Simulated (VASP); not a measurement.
Calculation: PBE GGA, VASP's PBE PAW potentials (set 64) (plane waves; VASP 6.6.1).

VASP input:

**KPOINTS**
```
Automatic mesh
0
Gamma
8 8 8
0 0 0
```

### INCAR
```
SYSTEM = NaCl
PREC = Accurate; ENCUT = 300; LREAL = F
LASPH = T
EDIFF = 1E-8; NELM = 100; ALGO = Normal
ISMEAR = -1; SIGMA = 0.02
GGA = PE
IBRION = 8; NSW = 1; ISIF = 2
LWAVE = F; LCHARG = F
LEPSILON = T
```

File POSCAR:
```
NaCl
1
    0.0000000000     2.7507570000     2.7507570000
    2.7507570000     0.0000000000     2.7507570000
    2.7507570000     2.7507570000     0.0000000000
Na Cl
1 1
Direct
  0.0000000000   0.0000000000   0.0000000000
  0.5000000000   0.5000000000   0.5000000000
```

POTCAR, in this order: Na_pv Cl (PBE.64 set). Program: vasp_std.

Output

### OUTCAR
```


 HEAD OF MICROSCOPIC STATIC DIELECTRIC TENSOR (INDEPENDENT PARTICLE, excluding Hartree and local field effects)
 ------------------------------------------------------
           2.819371    -0.000000    -0.000000
          -0.000000     2.819371    -0.000000
           0.000000     0.000000     2.819371
 ------------------------------------------------------

 MACROSCOPIC STATIC DIELECTRIC TENSOR (including local field effects in DFT)
 ------------------------------------------------------
           2.566359     0.000000    -0.000000
           0.000000     2.566359    -0.000000
          -0.000000     0.000000     2.566359
 ------------------------------------------------------

 PIEZOELECTRIC TENSOR (including local field effects)  for field in x, y, z        (e  Angst)
          XX          YY          ZZ          XY          YZ          ZX
  --------------------------------------------------------------------------------
  x     0.00000     0.00000     0.00000     0.00000     0.00000     0.00000
  y     0.00000     0.00000     0.00000     0.00000     0.00000     0.00000
  z     0.00000     0.00000     0.00000     0.00000     0.00000     0.00000

 PIEZOELECTRIC TENSOR (including local field effects)  for field in x, y, z        (C/m^2)
          XX          YY          ZZ          XY          YZ          ZX
  --------------------------------------------------------------------------------
  x     0.00000     0.00000     0.00000     0.00000     0.00000     0.00000
  y     0.00000     0.00000     0.00000     0.00000     0.00000     0.00000
  z     0.00000     0.00000     0.00000     0.00000     0.00000     0.00000

 BORN EFFECTIVE CHARGES (including local field effects) (in |e|, cummulative output)
 ---------------------------------------------------------------------------------
 ion    1
    1     1.07092     0.00000     0.00000
    2     0.00000     1.07092     0.00000
    3     0.00000     0.00000     1.07092
 ion    2
    1    -1.07092     0.00000     0.00000
    2     0.00000    -1.07092     0.00000
    3     0.00000     0.00000    -1.07092

   1 f  =    5.853546 THz    36.778913 2PiTHz  195.253272 cm-1    24.208309 meV

   2 f  =    5.853546 THz    36.778913 2PiTHz  195.253272 cm-1    24.208309 meV

   3 f  =    5.853546 THz    36.778913 2PiTHz  195.253272 cm-1    24.208309 meV

   4 f/i=    0.011812 THz     0.074217 2PiTHz    0.394005 cm-1     0.048850 meV

   5 f/i=    0.011812 THz     0.074217 2PiTHz    0.394005 cm-1     0.048850 meV

   6 f/i=    0.011812 THz     0.074217 2PiTHz    0.394005 cm-1     0.048850 meV

 MACROSCOPIC STATIC DIELECTRIC TENSOR IONIC CONTRIBUTION
 ------------------------------------------------------
           2.547492     0.000000     0.000000
           0.000000     2.547492    -0.000000
           0.000000    -0.000000     2.547492
 ------------------------------------------------------

 ELASTIC MODULI CONTR FROM IONIC RELAXATION (kBar)
 Direction    XX          YY          ZZ          XY          YZ          ZX
 --------------------------------------------------------------------------------
 XX           0.0000      0.0000      0.0000      0.0000      0.0000      0.0000
 YY           0.0000      0.0000      0.0000      0.0000      0.0000      0.0000
 ZZ           0.0000      0.0000      0.0000      0.0000      0.0000      0.0000
 XY           0.0000      0.0000      0.0000      0.0000      0.0000      0.0000
 YZ           0.0000      0.0000      0.0000      0.0000      0.0000      0.0000
 ZX           0.0000      0.0000      0.0000      0.0000      0.0000      0.0000
 --------------------------------------------------------------------------------

 PIEZOELECTRIC TENSOR IONIC CONTR  for field in x, y, z        (C/m^2)
          XX          YY          ZZ          XY          YZ          ZX
  --------------------------------------------------------------------------------
  x     0.00000     0.00000     0.00000     0.00000     0.00000     0.00000
  y     0.00000     0.00000     0.00000     0.00000     0.00000     0.00000
  z     0.00000     0.00000     0.00000     0.00000     0.00000     0.00000
```
(Selected blocks of OUTCAR.)

### OUTCAR
```
 val. band max:       -0.2756030500   @ k =   0.0000   0.0000   0.0000

 cond. band min:       5.1299434276   @ k =   0.0000   0.0000   0.0000


 Fermi energy:         0.1530821464

 k-point     1 :       0.0000    0.0000    0.0000
  band No.  band energies     occupation
      1     -20.9496      2.00000
      2     -20.9496      2.00000
      3     -20.9496      2.00000
      4     -13.1191      2.00000
      5      -0.2756      2.00000
      6      -0.2756      2.00000
      7      -0.2756      2.00000
      8       5.1299      0.00000
      9      10.9163      0.00000
     10      10.9163      0.00000
     11      10.9163      0.00000

 k-point     2 :       0.1250    0.0000    0.0000
  band No.  band energies     occupation
      1     -20.9558      2.00000
      2     -20.9500      2.00000
      3     -20.9500      2.00000
      4     -13.0608      2.00000
      5      -0.6880      2.00000
      6      -0.3232      2.00000
      7      -0.3232      2.00000
      8       5.6564      0.00000
      9      10.3866      0.00000
     10      11.1309      0.00000
     11      11.1309      0.00000

 k-point     3 :       0.2500    0.0000    0.0000
  band No.  band energies     occupation
      1     -20.9708      2.00000
      2     -20.9510      2.00000
      3     -20.9510      2.00000
      4     -12.9157      2.00000
      5      -1.5033      2.00000
      6      -0.4340      2.00000
      7      -0.4340      2.00000
      8       6.6309      0.00000
      9       9.9269      0.00000
     10      11.2781      0.00000
     11      11.2782      0.00000

 k-point     4 :       0.3750    0.0000    0.0000
  band No.  band energies     occupation
      1     -20.9855      2.00000
      2     -20.9521      2.00000
      3     -20.9520      2.00000
      4     -12.7634      2.00000
      5      -2.1798      2.00000
      6      -0.5403      2.00000
      7      -0.5403      2.00000
      8       7.0872      0.00000
      9      10.4338      0.00000
...
```

At this cut-off the stress carries a Pulay error, which pulls relaxed volumes low.

The structure is rock-salt NaCl from a computed database's entry, with its cell scaled; how it stands against other phases isn't given here. The cell was not relaxed at this level and is compressed: the run gives a pressure of about 2.9 GPa, so the phonon frequencies, dielectric constants and gap are not those of NaCl at zero pressure. The run is one of a series of settings (EDIFF = 1E-8, IBRION = 8, LEPSILON = .TRUE., NSW = 1 against the base run), some of them coarse on purpose.
